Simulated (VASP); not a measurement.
# LaTe (Fm-3m) in VASP: a series of runs

LaTe is run at these levels: PBEsol; tasks: single point, relaxation of cell and atoms.

Program: VASP 6.6.1. These are calculated values, not measurements. Logs are shortened: lines on timing, memory, paths and dates and some standing lists are left out, and cuts for length are marked.

### Step 1. The cell of the first run

It takes space group Fm-3m (No. 225, cubic). Conventional cell: a = 6.390 Å, b = 6.390 Å, c = 6.390 Å, α = 90.00°, β = 90.00°, γ = 90.00°. Within 4.2 Å of La (site symmetry m-3m) lie 6 Te at 3.20 Å. Within 4.2 Å of Te (site symmetry m-3m) lie 6 La at 3.20 Å.

### Step 2. Single point, PBEsol

INCAR

```
PREC = Accurate
ENCUT = 500
EDIFF = 1E-6
ISMEAR = 0
SIGMA = 0.1
LREAL = F
LASPH = T
NELM = 200
ALGO = Normal
ISIF = 2
LWAVE = F
LCHARG = T
GGA = PS
LELF = T
LVHAR = T
NBANDS = 16
GGA_COMPAT = F
LMAXMIX = 6
```

KPOINTS

```
regular mesh
0
Gamma
  12 12 12
```

POSCAR

```
LaTe
1.0
    0.0000000000      3.1950295506      3.1950295506
    3.1950295506      0.0000000000      3.1950295506
    3.1950295506      3.1950295506      0.0000000000
La Te
1 1
Direct
    0.5000000000      0.5000000000      0.5000000000
    0.0000000000      0.0000000000      0.0000000000
```

Potentials or basis: VASP PAW PBE potentials, release 64 (La, Te).

The run is started by

```bash
$ cat potpaw_PBE.64/La/POTCAR potpaw_PBE.64/Te/POTCAR > POTCAR
$ mpirun -np 1 vasp_std > vasp.out
```

OUTCAR:

```text
PREC = Accurate
   ENCUT = 500
   EDIFF = 1E-6
   ISMEAR = 0
   LREAL = F
   LASPH = T
   NELM = 200
   ISIF = 2
   GGA = PS

 ion  position               nearest neighbor table
   1  0.500  0.500  0.500-   2 3.20   2 3.20   2 3.20   2 3.20   2 3.20   2 3.20
   2  0.000  0.000  0.000-   1 3.20   1 3.20   1 3.20   1 3.20   1 3.20   1 3.20

  LATTYP: Found a face centered cubic cell.
 ALAT       =     6.3900591012

  Lattice vectors:

 A1 = (   0.0000000000,   3.1950295506,   3.1950295506)
 A2 = (   3.1950295506,   0.0000000000,   3.1950295506)
 A3 = (   3.1950295506,   3.1950295506,   0.0000000000)

Analysis of symmetry for initial positions (statically):
=====================================================================
 Subroutine PRICEL returns:
 Original cell was already a primitive cell.

 Routine SETGRP: Setting up the symmetry group for a
 face centered cubic supercell.

 Subroutine GETGRP returns: Found 48 space group operations
 (whereof 48 operations were pure point group operations)
 out of a pool of 48 trial point group operations.

The static configuration has the point symmetry O_h .

Analysis of symmetry for dynamics (positions and initial velocities):
=====================================================================
 Subroutine PRICEL returns:
 Original cell was already a primitive cell.

 Routine SETGRP: Setting up the symmetry group for a
 face centered cubic supercell.

 Subroutine GETGRP returns: Found 48 space group operations
 (whereof 48 operations were pure point group operations)
 out of a pool of 48 trial point group operations.

The dynamic configuration has the point symmetry O_h .

 Subroutine INISYM returns: Found 48 space group operations
 (whereof 48 operations are pure point group operations),
 and found     1 'primitive' translations

----------------------------------------------------------------------------------------

                                     Primitive cell

  volume of cell :      65.2311

  direct lattice vectors                    reciprocal lattice vectors
     0.000000000  3.195029551  3.195029551    -0.156493075  0.156493075  0.156493075
     3.195029551  0.000000000  3.195029551     0.156493075 -0.156493075  0.156493075
     3.195029551  3.195029551  0.000000000     0.156493075  0.156493075 -0.156493075

  length of vectors
     4.518454123  4.518454123  4.518454123     0.271053957  0.271053957  0.271053957

  position of ions in fractional coordinates (direct lattice)
     0.500000000  0.500000000  0.500000000
     0.000000000  0.000000000  0.000000000

  ion indices of the primitive-cell ions
   primitive index   ion index
                 1           1
                 2           2

----------------------------------------------------------------------------------------

 KPOINTS: regular mesh

Automatic generation of k-mesh.
 Grid dimensions read from file:
 generate k-points for:   12   12   12

 Generating k-lattice:

  Cartesian coordinates                     Fractional coordinates (reciprocal lattice)
    -0.013041090  0.013041090  0.013041090     0.083333333  0.000000000  0.000000000
     0.013041090 -0.013041090  0.013041090     0.000000000  0.083333333  0.000000000
     0.013041090  0.013041090 -0.013041090     0.000000000  0.000000000  0.083333333

  Length of vectors
     0.022587830  0.022587830  0.022587830

  Shift w.r.t. Gamma in fractional coordinates (k-lattice)
     0.000000000  0.000000000  0.000000000

 Subroutine IBZKPT returns following result:
 ===========================================

 Found     72 irreducible k-points:

 Following reciprocal coordinates:
            Coordinates               Weight
  0.000000  0.000000  0.000000      1.000000
  0.083333  0.000000  0.000000      8.000000
  0.166667  0.000000  0.000000      8.000000
  0.250000  0.000000  0.000000      8.000000
  0.333333  0.000000  0.000000      8.000000
  0.416667  0.000000  0.000000      8.000000
[... 16 lines left out ...]
  0.500000  0.166667  0.000000     24.000000
 -0.416667  0.166667  0.000000     24.000000
 [... further k-points ...]
   k-points           NKPTS =     72   k-points in BZ     NKDIM =     72   number of bands    NBANDS=     16
   number of dos      NEDOS =    301   number of ions     NIONS =      2
   total plane-waves  NPLWV =  46656
   dimension x,y,z NGX =    36 NGY =   36 NGZ =   36
   dimension x,y,z NGXF=    72 NGYF=   72 NGZF=   72
   ions per type =               1   1
   NGX,Y,Z   is equivalent  to a cutoff of  13.25, 13.25, 13.25 a.u.
   NGXF,Y,Z  is equivalent  to a cutoff of  26.49, 26.49, 26.49 a.u.
 SYSTEM =  unknown system
   PREC   = accura    normal or accurate (medium, high low for compatibility)
   ISTART =      0    job   : 0-new  1-cont  2-samecut
   ICHARG =      2    charge: 1-file 2-atom 10-const
   ISPIN  =      1    spin polarized calculation?
   LNONCOLLINEAR =      F non collinear calculations
   LSORBIT =      F    spin-orbit coupling
   LASPH  =      T    aspherical Exc in radial PAW
   ENCUT  =  500.0 eV  36.75 Ry    6.06 a.u.   8.24  8.24  8.24*2*pi/ulx,y,z
   NELM   =    200;   NELMIN=  2; NELMDL= -5     # of ELM steps
   EDIFF  = 0.1E-05   stopping-criterion for ELM
   LREAL  =      F    real-space projection
   EDIFFG = 0.1E-04   stopping-criterion for IOM
   NSW    =      0    number of steps for IOM
   IBRION =     -1    ionic relax: 0-MD 1-quasi-New 2-CG
   NFREE  =      0    steps in history (QN), initial steepest desc. (CG)
   ISIF   =      2    stress and relaxation
   ISYM   =      2    0-nonsym 1-usesym 2-fastsym
   POTIM  = 0.5000    time-step for ionic-motion
   TEBEG  =    0.0;   TEEND  =   0.0 temperature during run
   PSTRESS=    0.0 pullay stress
   NELECT =      17.0000    total number of electrons
   NUPDOWN=      -1.0000    fix difference up-down
   EMIN   =  10.00;   EMAX   =-10.00  energy-range for DOS
   EFERMI =   0.00;   METHOD = LEGACY
   ISMEAR =     0;   SIGMA  =   0.10  broadening in eV -4-tet -1-fermi 0-gaus
   EFERMI_NEDOS =   21; number of points for ismear=-14 and -15
   IALGO  =     38    algorithm
   IMIX   =      4    mixing-type and parameters
     AMIX     =   0.40;   BMIX     =  1.00
     AMIX_MAG =   1.60;   BMIX_MAG =  1.00
  volume/ion in A,a.u.               =      32.62       220.10
  Fermi-wavevector in a.u.,A,eV,Ry     =   1.045698  1.976083 14.877756  1.093484
  Thomas-Fermi vector in A             =   2.180505
   LORBIT       =      0    0 simple, 1 ext, 2 COOP (PROOUT), +10 PAW based schemes
   GGA     = PS    functional components
   LHFCALC =     F    Hartree Fock is set to
   AEXX    =    0.0000 exact exchange contribution
   IVDW    =     0    specifies the selected vdW correction
   LEPSILON=     F    determine dielectric tensor
   LRPA    =     F    only Hartree local field effects (RPA)
 non-spin polarized calculation
 Gauss-broadening in eV      SIGMA  =   0.10
  energy-cutoff  :      500.00
  volume of cell :       65.23
 maximum number of plane-waves:      1676
 NGX is ok and might be reduce to    36
   NGX = 17   NGY = 17   NGZ = 17

 number of electron      16.9999999 magnetization

 Free energy of the ion-electron system (eV)
  ---------------------------------------------------
  ext. energy  EPLUGINS =         0.00000000
  ---------------------------------------------------
  free energy    TOTEN  =       -12.07829717 eV

  energy without entropy =      -12.07253664  energy(sigma->0) =      -12.07541690

 E-fermi :   8.4319     XC(G=0):  -9.7746

 val. band max:        8.4117108455   @ k =   0.0833   0.0000   0.0000
 cond. band min:       8.4527991584   @ k =  -0.1667   0.2500   0.0833
 fundamental gap:      0.0410883130
 Fermi energy:         8.4318533734

 k-point     1 :       0.0000    0.0000    0.0000
  band No.  band energies     occupation
      1     -24.9316      2.00000
      2      -8.5985      2.00000
      3      -8.5985      2.00000
      4      -8.5985      2.00000
      5      -3.9334      2.00000
      6       6.1547      2.00000
[... 8 lines left out ...]
     15      10.0884      0.00000
     16      10.0884      0.00000

 k-point     2 :       0.0833    0.0000    0.0000
  band No.  band energies     occupation
      1     -24.9299      2.00000
      2      -8.6396      2.00000
      3      -8.5995      2.00000
      4      -8.5995      2.00000
      5      -3.8555      2.00000
      6       5.8156      2.00000
[... 8 lines left out ...]
     15      10.0898      0.00000
     16      10.0973      0.00000

 k-point     3 :       0.1667    0.0000    0.0000
  band No.  band energies     occupation
      1     -24.9252      2.00000
      2      -8.7470      2.00000
      3      -8.6022      2.00000
      4      -8.6022      2.00000
      5      -3.6434      2.00000
      6       5.0969      2.00000
[... 8 lines left out ...]
     15      10.0921      0.00000
     16      10.1269      0.00000

 k-point     4 :       0.2500    0.0000    0.0000
  band No.  band energies     occupation
      1     -24.9189      2.00000
      2      -8.8836      2.00000
      3      -8.6059      2.00000
      4      -8.6059      2.00000
      5      -3.3528      2.00000
      6       4.3390      2.00000
[... 8 lines left out ...]
     15      10.0957      0.00000
     16      10.1882      0.00000
[... 324 lines left out ...]
 k-point    22 :       0.4167    0.1667    0.0000
  band No.  band energies     occupation
      1     -24.9071      2.00000
      2      -8.9989      2.00000
      3      -8.6566      2.00000
      4      -8.6498      2.00000
      5      -3.0914      2.00000
      6       3.7302      2.00000
[... 8 lines left out ...]
     15      10.0745      0.00000
     16      10.2932      0.00000

 k-point    23 :       0.5000    0.1667    0.0000
  band No.  band energies     occupation
      1     -24.9039      2.00000
      2      -9.0524      2.00000
      3      -8.6746      2.00000
      4      -8.6421      2.00000
      5      -2.9606      2.00000
      6       3.5531      2.00000
[... 8 lines left out ...]
     15      10.0686      0.00000
     16      10.3709      0.00000

 k-point    24 :      -0.4167    0.1667    0.0000
  band No.  band energies     occupation
      1     -24.9034      2.00000
      2      -9.0609      2.00000
      3      -8.6906      2.00000
      4      -8.6291      2.00000
      5      -2.9167      2.00000
      6       3.4648      2.00000
[... 8 lines left out ...]
     15      10.0658      0.00000
     16      10.5011      0.00000

 [... further k-points ...]

------------------------ aborting loop because EDIFF is reached ----------------------------------------

  FORCE on cell =-STRESS in cart. coord.  units (eV):
  Direction    XX          YY          ZZ          XY          YZ          ZX
  --------------------------------------------------------------------------------------
  -------------------------------------------------------------------------------------
  Total       -0.0141901     -0.0141901     -0.0141901     -0.0000000      0.0000000     -0.0000000
  in kB       -0.3485312     -0.3485312     -0.3485312     -0.0000000      0.0000000     -0.0000000
  external PRESSURE =      -0.3485312 kB  Pullay stress =       0.0000000 kB

 VOLUME and BASIS-vectors are now :
 -----------------------------------------------------------------------------
  energy-cutoff  :      500.00
  volume of cell :       65.23
      direct lattice vectors                 reciprocal lattice vectors
     0.000000000  3.195029551  3.195029551    -0.156493075  0.156493075  0.156493075
     3.195029551  0.000000000  3.195029551     0.156493075 -0.156493075  0.156493075
     3.195029551  3.195029551  0.000000000     0.156493075  0.156493075 -0.156493075

 POSITION                                       TOTAL-FORCE (eV/Angst)
 -----------------------------------------------------------------------------------
      3.19503      3.19503      3.19503        -0.000000      0.000000      0.000000
      0.00000      0.00000      0.00000         0.000000     -0.000000     -0.000000
 -----------------------------------------------------------------------------------
    total drift:                                0.000000      0.000000      0.000000

  FREE ENERGIE OF THE ION-ELECTRON SYSTEM (eV)
  ---------------------------------------------------
  free  energy   TOTEN  =       -12.0782971687 eV

  energy  without entropy=      -12.0725366407  energy(sigma->0) =      -12.07541690
```

It took 82 s on 1 thread of Intel Xeon 8481C, shared host; peak memory 0.27 GiB.

What came out:

```
Free energy            : -12.0783 eV
Pressure               : 0.0 GPa
Band gap on the k mesh : zero (an odd number of electrons rules out a gap without spin polarisation)
```

Levels at points of the mesh, in eV from the Fermi level:
```
           k point  band 6  band 7  band 8  band 9  band 10  band 11  band 12  band 13
(0.00, 0.00, 0.00)   -2.28   -2.28   -2.28   -0.05    -0.05    -0.05     0.65     0.65
(0.50, 0.00, 0.00)   -5.31   -3.94   -3.94    0.86     1.28     1.28     1.52     1.52
(0.50, 0.50, 0.00)   -3.64   -2.69   -2.69   -1.69     1.39     1.39     1.48     1.48
```

Caveat: the PAW data sets were made with another functional, which shifts forces and pressure a little; spin-orbit coupling is left out, which moves the levels of the heavy elements; an odd number of electrons without spin polarisation forces a metal; a magnetic or distorted state may lie lower.

### Step 3. Relaxation of cell and atoms, PBEsol

This run uses another cell than the first one, of 33.44 Å³/atom.

INCAR

```
SYSTEM = LaTe
ALGO = Normal ; EDIFF = 1E-7
EDIFFG = -0.005 ; ENCUT = 500
GGA = PS ; GGA_COMPAT = .FALSE.
IBRION = 2 ; ISIF = 3
ISMEAR = 0 ; LASPH = .TRUE.
LCHARG = .FALSE. ; LMAXMIX = 6
LREAL = .FALSE. ; LWAVE = .FALSE.
NELM = 200 ; NELMIN = 4
NSW = 100 ; PREC = Accurate
SIGMA = 0.1
```

KPOINTS

```
k-points
0
G
  12 12 12
  0 0 0
```

POSCAR

```
LaTe
1.0
    0.0000000000      3.2216676998      3.2216676998
    3.2216676998      0.0000000000      3.2216676998
    3.2216676998      3.2216676998      0.0000000000
La Te
1 1
Direct
    0.5000000000      0.5000000000      0.5000000000
    0.0000000000      0.0000000000      0.0000000000
```

Potentials or basis: VASP PAW PBE potentials, release 64 (La, Te).

The run is started by

```bash
$ cat potpaw_PBE.64/La/POTCAR potpaw_PBE.64/Te/POTCAR > POTCAR
$ mpirun -np 1 vasp_std > vasp.out
```

It took 3.3 min on 1 thread of Intel Xeon 8481C, shared host; peak memory 0.27 GiB.

Results (log left out):

| Item | Value |
| --- | --- |
| Free energy | -12.0784 eV |
| Relaxed volume | 32.60 Å³/atom |
| Relaxed cell | a = 4.518 Å, b = 4.518 Å, c = 4.518 Å, α = 60.00°, β = 60.00°, γ = 60.00° |
| Space group after relaxing (to 0.1 Å) | Fm-3m (No. 225) |
| Energy gained by relaxing | 4.0 meV/atom |
| Ionic steps | 3 |
| Pressure after relaxing | 0.0 GPa |
| Band gap on the k mesh | zero (an odd number of electrons rules out a gap without spin polarisation) |

The path:
```tsv
step	energy change (eV)	largest force (eV/Å)	pressure (GPa)	volume (Å³)
1	0.0000	0.0000	-1.49	66.88
2	-0.0029	0.0000	1.29	63.92
3	-0.0080	0.0000	0.00	65.20
```

Final structure:
```
CELL_PARAMETERS angstrom
0.00000 3.19457 3.19457
3.19457 0.00000 3.19457
3.19457 3.19457 0.00000
ATOMIC_POSITIONS crystal
La 0.50000 0.50000 0.50000
Te 0.00000 0.00000 0.00000
```

Levels at points of the mesh, in eV from the Fermi level:
```csv
k point,band 7,band 8,band 9,band 10,band 11,band 12
"(0.00, 0.00, 0.00)",-2.28,-2.28,-0.05,-0.05,-0.05,0.65
"(0.50, 0.00, 0.00)",-3.94,-3.94,0.86,1.28,1.28,1.52
"(0.50, 0.50, 0.00)",-2.69,-2.69,-1.69,1.39,1.39,1.48
```

Caveat: the PAW data sets were made with another functional, which shifts forces and pressure a little; spin-orbit coupling is left out, which moves the levels of the heavy elements; an odd number of electrons without spin polarisation forces a metal; a magnetic or distorted state may lie lower.

The gap in the log of VASP goes by the Fermi energy; the results here count the filled bands.